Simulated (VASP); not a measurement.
Computed with PBEsol GGA, VASP's PBE PAW potentials (set 64) (plane waves; VASP).

Input for VASP

INCAR:
```
ALGO = Normal
EDIFF = 1E-6
ENCUT = 300
GGA = PS
ISIF = 2
ISMEAR = -1
ISPIN = 2
LASPH = .TRUE.
LCHARG = .FALSE.
LMAXMIX = 6
LORBIT = 11
LREAL = .FALSE.
LWAVE = .FALSE.
MAGMOM = 0.0 3.0
NELM = 100
PREC = Accurate
SIGMA = 0.05
SYSTEM = NdSb
```

File POSCAR:
```
NdSb
3.15950
  0.0000000000   1.0000000000   1.0000000000
  1.0000000000   0.0000000000   1.0000000000
  1.0000000000   1.0000000000   0.0000000000
Sb Nd
1 1
Cart
  1.0000000000   1.0000000000   1.0000000000
  0.0000000000   0.0000000000   0.0000000000
```

### KPOINTS
```
Regular mesh
0
Gamma
  6 6 6
```

POTCAR, in this order: Sb Nd (PBE.64 set). Program: vasp_std.

Unless said otherwise, spin-orbit coupling is left out, though it shifts the bands of the heavy elements here.

Problem. Estimate the energy per atom (σ→0), cell moment, band gap (on the k-mesh).

Solution. 
```json
{
 "energy per atom (σ→0)": "-6.761 eV/atom",
 "cell_moment": "3.10 μB",
 "band gap (on the k-mesh)": "none (metal, semimetal or under 0.01 eV)"
}
```

OSZICAR:
```
...
DAV:  10    -0.135200961584E+02   -0.13825E+00   -0.40648E-02  1684   0.263E+00    0.177E+00
DAV:  11    -0.135306733099E+02   -0.10577E-01   -0.12092E-02  1766   0.110E+00    0.635E-01
DAV:  12    -0.135333809611E+02   -0.27077E-02   -0.32336E-03  1587   0.985E-01    0.298E-01
DAV:  13    -0.135335149886E+02   -0.13403E-03   -0.87701E-04  1869   0.318E-01    0.130E-01
DAV:  14    -0.135337701920E+02   -0.25520E-03   -0.15025E-04  1676   0.137E-01    0.498E-02
DAV:  15    -0.135337727597E+02   -0.25677E-05   -0.14586E-05  1723   0.408E-02    0.217E-02
DAV:  16    -0.135337730834E+02   -0.32370E-06   -0.42816E-06  1463   0.207E-02
   1 F= -.13533773E+02 E0= -.13522163E+02  d E =-.232197E-01  mag=     3.1050
```

The structure comes from a measured NdSb entry (Fm-3m) of the Crystallography Open Database, whose conditions weren't checked. The cell was not relaxed at this level. With one Nd per cell, only ferromagnetic order is possible here, while NdSb is an antiferromagnet at low temperature. The Nd 4f electrons are treated as valence without a Hubbard U, which semilocal functionals such as PBEsol describe poorly.
